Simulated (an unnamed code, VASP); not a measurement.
# P2WSe2 (2H-WSe2 under blue phosphorene, AB) in two plane-wave programs

One calculation is typed for both programs; each brings its own data sets. How far apart do they land? Of the first pair: The structure shown is the start of the unnamed-code relaxation below; VASP solves that cell, so the two are compared at the walk's first step.

Method: plane waves, with VASP 6.6.1 beside it; LDA, in the unnamed code.

**1. The starting structure**

The cell holds 5 atoms: 2 Se, 1 W and 2 P. Cell: a = 3.300 Å, b = 3.300 Å, c = 40.061 Å, α = 90.0°, β = 90.0°, γ = 120.0°. Vacuum lies along c. The height across the vacuum is the one that the program set for its solve, not the one typed.

As a file:

```cif
data_structure
_symmetry_space_group_name_H-M 'P 1'
_symmetry_Int_Tables_number 1
_cell_length_a 3.3000
_cell_length_b 3.3000
_cell_length_c 40.0607
_cell_angle_alpha 90.000
_cell_angle_beta 90.000
_cell_angle_gamma 120.000
_cell_volume 377.81
loop_
_atom_site_label
_atom_site_type_symbol
_atom_site_fract_x
_atom_site_fract_y
_atom_site_fract_z
_atom_site_occupancy
Se1 Se 0.33333 0.66667 0.22466 1
Se2 Se 0.33333 0.66667 0.31803 1
W3 W 0.00000 0.00000 0.27134 1
P4 P 0.00000 0.00000 0.39666 1
P5 P 0.66667 0.33333 0.42761 1
```

**2. The unnamed code: relaxation, LDA**

The unnamed code runs on its default PAW (the set named soft_2) files.

The two programs are compared at the cell with which this relaxation starts, whose forces are those of its first step.

Input file input.yaml:

```yaml
crystal:
  lattice:
    - [3.3, 0.0, 0.0]
    - [-1.65, 2.8578838325, 0.0]
    - [0.0, 0.0, 26.1303479339]
  atoms:
    - { symbol: Se, position: [0.3333333333, 0.6666666667, 0.3444271015] }
    - { symbol: W, position: [0.0, 0.0, 0.4159980569] }
    - { symbol: Se, position: [0.3333333333, 0.6666666667, 0.4875690123] }
    - { symbol: P, position: [0.0, 0.0, 0.6081184979] }
    - { symbol: P, position: [0.6666666667, 0.3333333333, 0.6555728985] }
  periodic: [true, true, false]
kpoints:
  mp_grid: { grid: [12, 12, 1] }
hamiltonian:
  xc: lda
scf:
  occupations: { method: fermi_dirac, width: 0.05 }
  convergence: { dr2_threshold: 1.0e-09 }
relax:
  f_tol: 0.004
  max_steps: 90
  cell: {}
output:
  write_potential: true
  write_density: true
  volumetric_format: npy
```

Command:

```
$ dft run input.yaml --threads 4 --pin off --max-ram 6144MiB --backend cpu --events-out ev --progress --plain --runs-dir out
```

Numbers of over 12 decimals in the logs are rounded to 6 here.

What it wrote:

```text
Warning: crystal.periodic: the lattice vector that does not repeat stood 0.000° off the slab's normal, 26.130 Å along it as the deck builds it. The run solves the slab on a vector along the normal, 40.061 Å long, with every atom where it was (on the deck's vector they left 18.00 Å outside them, and the widest stretch free of ions among them is 3.15 Å). A fractional position that the run reports is one of the run's ce [...]
Warning: relax.cell: scf.convergence.dr2_threshold = 1e-9 eV is looser than the 1.52109986282e-10 eV advised for a relaxation that steers and ends on the stress (1e-10 eV for each atom of the cell: 5, times the square of relax.cell.stress_2d_tol = 0.05 N/m over 18.1 Å (the atoms' height at the walk's start and 5 Å past either face), 2.758e-2 GPa, over a crystal's default 0.05). What an SCF threshold leaves in a stress goes as its square root, and in the free energy as the threshold itself, and one threshold admits the most on a small cell: [figures from the program's tests cut] Set scf.convergence.dr2_threshold to 1.52109986282e-10 eV or tighter. [rest of the remark cut]
crystal.periodic: the lattice vector that does not repeat stood 0.000° off the slab's normal, 26.130 Å along it as the deck builds it. The run solves the slab on a vector along the normal, 40.061 Å long, with every atom where it was (on the deck's vector they left 18.00 Å outside them, and the widest stretch free of ions among them is 3.15 Å). A fractional position that the run reports is one of the run's cell, which [...]
Engine: dft, aarch64-unknown-linux-gnu
Pseudopotentials: kind: paw
Pseudopotential: Se, paw, valence charge 16, recommended cutoff 420 eV (normal), Se.paw
Pseudopotential: W, paw, valence charge 14, recommended cutoff 420 eV (normal), W.paw
Pseudopotential: P, paw, valence charge 5, recommended cutoff 420 eV (normal), P.paw
Functional definition: SPW92
  exchange = slater_x
  correlation = pw_c
Crystal: 5 atoms, lattice volume = 377.813 Å³
Basis set: ecut = 420 eV, 7501 PW (Γ)
Bands: 34, of which v1, the nominal top of the filled ones, is band 28 counted from 1 (27 counted from 0)
Symmetry: 6 space group operations
Space group: P3m1 (ITA 156), of the structure as read, at distance tolerance 7.2e-5 Å
[...]
SCF iter   8: F=—  HF=-22349.877826 eV  |F-HF|=—  |Δ(HF+E_count)|=   2.12e-9  Δρ=2.82e-7  dr2=1.07e-9  ethr=2.62e-11  ⟨swp⟩=2.8  Hψ=994  notcnv=0
SCF iter   9: F=-22349.877826 eV  HF=-22349.877826 eV  |F-HF|=2.91e-11  |Δ(HF+E_count)|=  1.82e-10  Δρ=6.46e-8  dr2=2.59e-11  ethr=1.79e-12  ⟨swp⟩=12.6  Hψ=4886  notcnv=0
SCF 8 converged in 9 iterations: F = -22349.877826 eV  dr2 = 2.59e-11
relax step   8: F+E_penalty+E_count = -22349.87782631 eV  Δ(F+E_penalty+E_count) = -3.758e-6 eV  max|allowed force component| = 5.431e-4 eV/Å  Δτ_max = 0.0022 Å  P = +0.001 N/m  Ω = 364.681 Å³  energy of the carried Pulay correction = +8.607e-4 eV  fix = [c, alpha, beta]  reactions: c +0.000 N/m  (9 SCF iters, accepted)
Initial wavefunctions: pseudopotential atomic-orbital guess (no wavefunctions were taken with the density)
iter 1 solved again at ethr=2.56e-7 eV; its pass at ethr=3.10e-3 eV (dr2=1.44e-4 eV) is discarded
SCF iter   1: F=—  HF=-22349.877071 eV  |F-HF|=—  |Δ(HF+E_count)|=         —  Δρ=2.32e-5  dr2=2.43e-7  ethr=2.56e-7  ⟨swp⟩=6.8  Hψ=7509  notcnv=0
preconditioner: auto → Resta (q_TF=auto, 1.997 Å⁻¹)  ε∞=2.4  [insulator: Δε(μ)=0.933 eV  Ē_g=8.610 eV  σ=0.050 eV  W_gap=1.00  n_scr=24 (ndim 8)  ℏωp=10.3 eV  f_vac=0.716  D(μ)=0.00/eV (n_scr^D=0)  ε∞_Penn≈2.4  vacuum switching on, ρ_ref=5.4e-3 e/Å³]
SCF iter   2: F=—  HF=-22349.876987 eV  |F-HF|=—  |Δ(HF+E_count)|=   8.44e-5  Δρ=1.22e-5  dr2=8.45e-8  ethr=4.34e-10  ⟨swp⟩=5.0  Hψ=2033  notcnv=0
SCF iter   3: F=—  HF=-22349.876987 eV  |F-HF|=—  |Δ(HF+E_count)|=   5.85e-8  Δρ=3.82e-6  dr2=5.78e-8  ethr=1.51e-10  ⟨swp⟩=2.8  Hψ=1288  notcnv=0
SCF iter   4: F=—  HF=-22349.876987 eV  |F-HF|=—  |Δ(HF+E_count)|=   2.85e-9  Δρ=1.77e-6  dr2=1.70e-8  ethr=1.03e-10  ⟨swp⟩=3.0  Hψ=1115  notcnv=0
SCF iter   5: F=—  HF=-22349.876987 eV  |F-HF|=—  |Δ(HF+E_count)|=  9.75e-10  Δρ=5.42e-7  dr2=1.80e-9  ethr=3.04e-11  ⟨swp⟩=2.9  Hψ=948  notcnv=0
SCF iter   6: F=-22349.876987 eV  HF=-22349.876987 eV  |F-HF|=2.66e-10  |Δ(HF+E_count)|=  2.91e-10  Δρ=1.78e-7  dr2=1.96e-10  ethr=1.79e-12  ⟨swp⟩=16.2  Hψ=5491  notcnv=0
SCF 9 converged in 6 iterations: F = -22349.876987 eV  dr2 = 1.96e-10
relax step   9: F+E_penalty+E_count = -22349.87698683 eV  Δ(F+E_penalty+E_count) = +8.395e-4 eV  max|allowed force component| = 6.647e-4 eV/Å  Δτ_max = 0.0000 Å  P = -0.004 N/m  Ω = 364.681 Å³  fix = [c, alpha, beta]  reactions: c -0.000 N/m  stress off target by 4.12e-3 N/m on what of the cell is left free  SCF on the basis re-selected at this cell (its energy is not comparable with the rows above)  (6 SCF iters)
basis re-selected at this cell: Δ(F+E_penalty+E_count) = +8.395e-4 eV, ΔP = -0.005 N/m vs the last step (what re-selecting the basis moved, of the pressure what is left beyond the Pulay correction that the steps carried, after the strain that the cell walked since its last selection, with what the two solves' SCF thresholds leave and, on support functions, any second-order correction that the steps lacked; it is no m [...]
WARN: The output density's exchange-correlation potential varies sharply where the density is thin. Do not read a vacuum level from v_tot or v_xc, or from such a field of the output density. On a cell that repeats whose density bears no net charge and no dipole along the vacuum's axis use v_es (v_loc + v_h of the components); under efield.dipole_correction with no amplitude use v_es + v_field, which holds any externa [...]
SCF converged after 6 iterations
Free energy (F): -22349.876987 eV
Harris-Foulkes:  -22349.876987 eV  (|F-HF|=2.66e-10)
Internal energy: -22349.876978 eV  (E = F + TS)
E sigma→0 (E₀):  -22349.876982 eV
Entropy (-TS):   -0.000009 eV (-0.002 meV/atom)
Fermi energy:    -4.903919 eV
--- Per-component energies (eV) ---
  E_band       = -1792.926277
  E_kinetic    = 834.068344
  E_local      = -232875.055162  (includes V_loc(G=0)·N_el)
  E_nonlocal   = -1100.002481
  E_hartree    = 115814.323937
  E_xc         = -596.190727
  E_vxc        = -559.770846  (∫ρ·V_xc dr)
  E_paw        = -13044.251805  (= ΣΔE_a)
  E_vpaw       = 279.187145  (= ΣTr[D̂ρ^β])
  E_aug_tail   = -0.001294  (compensation charges beyond the density's cutoff)
  E_ewald      = 108612.279629
  E_core_change = 4.952580  (= ΣΔE_core)
  E_smearing   = -0.000009  (= −TS)
  E_closure    = -0.000000  (closes the sum)
  Σ components = -22349.876987   (vs F -22349.876987, Δ=0.00e0)
--- Forces (eV/Å), atoms counted from 1 ---
  atom   1  Se     0.00000000     0.00000000    -0.00060444
  atom   2  W     -0.00000000    -0.00000000     0.00046071
  atom   3  Se     0.00000000     0.00000000     0.00021438
  atom   4  P     -0.00000000    -0.00000000    -0.00003050
  atom   5  P      0.00000000     0.00000000     0.00026109
  max |Σ_I F_I| component: 3.01e-4 eV/Å
--- 2D stress c σ (N/m, compression-positive) ---
       -0.004115       0.000000       0.000000
        0.000000      -0.004115      -0.000000
        0.000000      -0.000000      -0.000000
  P = ½ c Tr σ = -0.0041 N/m
--- Band table (eV; the first three rows and the last of 19) ---
  k-point 0: bands = [... 24 lower, -6.5130, -6.3717, -6.3717, -5.3351, -2.4300, -2.4300, -2.3462, -2.2794, ... 2 higher]
  k-point 1: bands = [... 24 lower, -6.8034, -6.6303, -6.3405, -5.3895, -2.7014, -2.5943, -2.5253, -2.3354, ... 2 higher]
  k-point 2: bands = [... 24 lower, -7.1735, -7.0259, -6.3312, -5.6840, -3.3489, -3.1679, -2.7212, -2.6357, ... 2 higher]
  k-point 18: bands = [... 24 lower, -8.0368, -7.9614, -7.9164, -5.4783, -4.2298, -3.6908, -2.8599, -1.7304, ... 2 higher]
  the weakly bound empty levels are not read free of the cell's end (no_gap_told)
--- Relaxed structure (8 steps of the walk, 7 accepted, 1 SCFs on fresh bases) ---
  F+E_penalty+E_count = -22349.87698683 eV   max|allowed force component| = 6.647e-4 eV/Å   (the final SCF, on the basis selected at the relaxed cell)
  cell:  # Å, volume = 364.6809 Å³
    - [3.242141, 0, 0]
    - [-1.621071, 2.807777, 0]
    - [0, 0, 40.060696]
  atoms:
    - { symbol: Se, position: [0.333333, 0.666667, 0.233620] }
    - { symbol: W, position: [-1.9827738471907565e-17, -2.1674851936082355e-17, 0.275217] }
    - { symbol: Se, position: [0.333333, 0.666667, 0.316958] }
    - { symbol: P, position: [-7.268660634570596e-18, -2.669848307101715e-17, 0.390847] }
    - { symbol: P, position: [0.666667, 0.333333, 0.421652] }
```

It took 77 s on 4 threads of Arm Neoverse V1, shared host.

**3. VASP: single point, LDA, start cell, pair 1**

The same cell, functional (in two slightly different forms), mesh and smearing now go to VASP, with its own data sets.

Lines of VASP's logs that name or quote its potential files are left out.

Input file INCAR:

```
SYSTEM = P2WSe2
PREC = Accurate
ENCUT = 520
EDIFF = 1E-06
NELM = 120
ISMEAR = -1
SIGMA = 0.05
LREAL = .FALSE.
ALGO = Normal
GGA = CA
NBANDS = 20
LASPH = .TRUE.
LORBIT = 11
LWAVE = .FALSE.
LCHARG = .FALSE.
ISIF = 2
LDIPOL = .TRUE.
IDIPOL = 3
DIPOL = 0.5 0.5 0.328
LVHAR = .TRUE.
GGA_COMPAT = .FALSE.
EFERMI = MIDGAP
NELMDL = -8
KPAR = 2
```

Input file POSCAR:

```
P2WSe2
1.0
    3.3000000000      0.0000000000      0.0000000000
   -1.6500000000      2.8578840000      0.0000000000
    0.0000000000      0.0000000000     40.0606960000
Se W P
2 1 2
Direct
    0.3333333333      0.6666666667      0.2246591023
    0.3333333333      0.6666666667      0.3180261272
    0.0000000000      0.0000000000      0.2713426147
    0.0000000000      0.0000000000      0.3966568130
    0.6666666667      0.3333333333      0.4276098448
```

Input file KPOINTS:

```
Automatic mesh
0
Gamma
12 12 1
0 0 0
```

PAW data sets: Se, W and P (LDA family, release 64).

Command:

```
$ mpirun -np 2 vasp_std
```

What it wrote:

```text
[banner, memory and clock lines left out]
running    2 mpi-ranks, on    1 nodes
 distrk:  each k-point on    1 cores,    2 groups
 distr:  one band on    1 cores,    1 groups

 POSCAR found type information on POSCAR SeW P
 POSCAR found :  3 types and       5 ions
 LDA part: xc-table for (Slater(with rela. corr.)+CA(PZ))
 , standard interpolation
 POSCAR, INCAR and KPOINTS ok, starting setup
 FFT: planning ... GRIDC
 FFT: planning ... GRID_SOFT
 FFT: planning ... GRID
 WAVECAR not read
 entering main loop
       N       E                     dE             d eps       ncg     rms          rms(c)
DAV:   1     0.204152575908E+03    0.20415E+03   -0.90402E+03   760   0.101E+03
DAV:   2    -0.803138570973E+01   -0.21218E+03   -0.20218E+03  1176   0.181E+02
DAV:   3    -0.359615687756E+02   -0.27930E+02   -0.27658E+02   944   0.774E+01
DAV:   4    -0.368020029872E+02   -0.84043E+00   -0.83560E+00  1132   0.159E+01
DAV:   5    -0.368192945405E+02   -0.17292E-01   -0.17259E-01  1160   0.211E+00
DAV:   6    -0.368197381100E+02   -0.44357E-03   -0.44332E-03  1180   0.310E-01
DAV:   7    -0.368197512115E+02   -0.13101E-04   -0.13100E-04  1168   0.449E-02
DAV:   8    -0.368197515319E+02   -0.32046E-06   -0.32042E-06  1060   0.579E-03    0.186E+01
DAV:   9    -0.358678590673E+02    0.95189E+00   -0.53716E+00  1108   0.113E+01    0.730E+00
DAV:  10    -0.358793034473E+02   -0.11444E-01   -0.66340E+00  1040   0.134E+01    0.617E+00
DAV:  11    -0.353625763495E+02    0.51673E+00   -0.13049E+00  1028   0.710E+00    0.756E-01
DAV:  12    -0.353649027416E+02   -0.23264E-02   -0.16667E-01   880   0.277E+00    0.364E-01
DAV:  13    -0.353615947233E+02    0.33080E-02   -0.25942E-02   968   0.105E+00    0.197E-01
DAV:  14    -0.353611726293E+02    0.42209E-03   -0.44431E-03  1108   0.366E-01    0.153E-01
[...]
DAV:  19    -0.353613087039E+02   -0.25818E-04   -0.55587E-06  1080   0.160E-02    0.824E-03
DAV:  20    -0.353613739141E+02   -0.65210E-04   -0.49316E-06   904   0.915E-03    0.379E-03
DAV:  21    -0.353614576250E+02   -0.83711E-04   -0.12878E-05   820   0.110E-02    0.278E-03
DAV:  22    -0.353614877630E+02   -0.30138E-04   -0.10744E-06   844   0.354E-03    0.174E-03
DAV:  23    -0.353615152795E+02   -0.27517E-04   -0.15370E-06   752   0.376E-03    0.115E-03
DAV:  24    -0.353615237384E+02   -0.84589E-05   -0.16675E-07   652   0.194E-03    0.666E-04
DAV:  25    -0.353615350494E+02   -0.11311E-04   -0.40091E-07   660   0.207E-03    0.502E-04
DAV:  26    -0.353615359977E+02   -0.94834E-06   -0.39676E-08   544   0.838E-04
   1 F= -.35361536E+02 E0= -.35361519E+02  d E =-.330977E-04
```

From OUTCAR (step 3):

```text
ion  position               nearest neighbor table
   1  0.333  0.667  0.225-   3 2.67   3 2.67   3 2.67
   2  0.333  0.667  0.318-   3 2.67   3 2.67   3 2.67
   3  0.000  0.000  0.271-   1 2.67   1 2.67   2 2.67   2 2.67   1 2.67   2 2.67
   4  0.000  0.000  0.397-   5 2.27   5 2.27   5 2.27
   5  0.667  0.333  0.428-   4 2.27   4 2.27   4 2.27

  LATTYP: Found a hexagonal cell.
 ALAT       =     3.3000000000
 C/A-ratio  =    12.1396048485

 Subroutine GETGRP returns: Found  6 space group operations
 (whereof  6 operations were pure point group operations)

The static configuration has the point symmetry C_3v.

 Found     19 irreducible k-points:

   k-points           NKPTS =     19   k-points in BZ     NKDIM =     19   number of bands    NBANDS=     20

   dimension x,y,z NGX =    28 NGY =   28 NGZ =  300
   dimension x,y,z NGXF=    56 NGYF=   56 NGZF=  600

   ENCUT  =  520.0 eV  38.22 Ry    6.18 a.u.   6.14  6.14 74.49*2*pi/ulx,y,z

   NELECT =      28.0000    total number of electrons

 k-points in reciprocal lattice and weights: Automatic mesh
   0.00000000  0.00000000  0.00000000       0.007
   0.08333333  0.00000000  0.00000000       0.042
   0.16666667  0.00000000  0.00000000       0.042
   0.25000000  0.00000000  0.00000000       0.042
   0.33333333  0.00000000  0.00000000       0.042
   0.41666667  0.00000000  0.00000000       0.042
   0.50000000  0.00000000  0.00000000       0.021
   0.08333333  0.08333333  0.00000000       0.042
   0.16666667  0.08333333  0.00000000       0.083
[...]
0.33333333  0.25000000  0.00000000       0.083
   0.33333333  0.33333333  0.00000000       0.014

 dipolmoment           0.000000      0.000000      0.003968 electrons x Angstroem

 average (electrostatic) potential at core
       1 -66.7295       2 -66.7506       3 -48.7650       4 -92.6368       5 -92.6187

 E-fermi :  -2.0944

 k-point     1 :       0.0000    0.0000    0.0000
  band No.  band energies     occupation
    ...
     10      -3.6879      2.00000
     11      -3.6879      2.00000
     12      -2.9911      2.00000
     13      -2.9911      2.00000
     14      -2.8856      2.00000
     15       0.0296      0.00000
     16       0.1636      0.00000
     17       0.1636      0.00000
     18       0.2893      0.00000
     19       0.2904      0.00000
    ...

 k-point     2 :       0.0833    0.0000    0.0000
  band No.  band energies     occupation
    ...
     10      -3.8446      2.00000
     11      -3.7857      2.00000
     12      -3.1644      2.00000
     13      -3.1593      2.00000
     14      -2.8695      2.00000
     15      -0.2605      0.00000
     16      -0.0574      0.00000
     17       0.0665      0.00000
     18       0.0809      0.00000
     19       0.4304      0.00000
    ...

 k-point     3 :       0.1667    0.0000    0.0000
  band No.  band energies     occupation
    ...
     10      -3.8572      2.00000
     11      -3.5854      2.00000
     12      -3.5515      2.00000
     13      -3.5259      2.00000
     14      -3.0210      2.00000
     15      -0.8762      0.00000
     16      -0.6920      0.00000
     17      -0.1683      0.00000
     18      -0.1632      0.00000
     19       0.6825      0.00000
    ...

  Total       -6.3269165     -6.3269173    -12.0767873     -0.0000000      0.0000000      0.0000000
  in kB      -26.8303080    -26.8303112    -51.2135609     -0.0000000      0.0000000      0.0000000
  external PRESSURE =     -34.9580600 kB  Pullay stress =       0.0000000 kB

  energy-cutoff  :      520.00
  volume of cell :      377.81
      direct lattice vectors                 reciprocal lattice vectors
     3.300000000  0.000000000  0.000000000     0.303030303  0.174954617  0.000000000
    -1.650000000  2.857884000  0.000000000     0.000000000  0.349909234  0.000000000
     0.000000000  0.000000000 40.060696000     0.000000000  0.000000000  0.024962122

 POSITION                                       TOTAL-FORCE (eV/Angst)
 -----------------------------------------------------------------------------------
     -0.00000      1.90526      9.00000        -0.000000      0.000000      3.060350
     -0.00000      1.90526     12.74035        -0.000000      0.000000     -2.883202
      0.00000      0.00000     10.87017        -0.000000      0.000000     -0.080408
      0.00000      0.00000     15.89035         0.000000     -0.000000      0.274623
      1.65000      0.95263     17.13035        -0.000000      0.000000     -0.371363
 -----------------------------------------------------------------------------------
    total drift:                                0.000000     -0.000000     -0.000493

  FREE ENERGIE OF THE ION-ELECTRON SYSTEM (eV)
  ---------------------------------------------------
  free  energy   TOTEN  =       -35.3615359977 eV

  energy  without entropy=      -35.3615029000  energy(sigma->0) =      -35.36151945

 vacuum level on the upper side and lower side of the slab         2.852         2.776

 total charge
# of ion       s       p       d       tot
------------------------------------------
    1        1.484   2.259   0.048   3.791
    2        1.487   2.253   0.050   3.790
    3        0.483   0.495   3.949   4.928
    4        1.101   1.343   0.000   2.444
    5        1.100   1.348   0.000   2.448
--------------------------------------------------
tot          5.654   7.699   4.048  17.402

[... 3 further parts left out ...]
```

This run has no spin polarisation, so a moment on W, if there is one, isn't seen. The gap is read on the k-mesh alone, so it is an upper bound where the band edges lie off the mesh. The data set W keeps the semicore shell frozen, which is cheaper and a little less accurate.

[end of part 1 of 2]

[Lines on the potential files, build, host, timing and source positions are cut from VASP's logs without a mark.]

[Logs are printed without paths, hosts, clocks, repeated set-up lines and the standing remarks that a program may print on its own settings, such as how far it seeks lower states.]

[Hosts, paths, dates, database ids (printed as entryN), source tags and the programs' standing remarks are cut or masked in the printed files.]

[VASP runs that did not converge can be left out without a line of their own.]
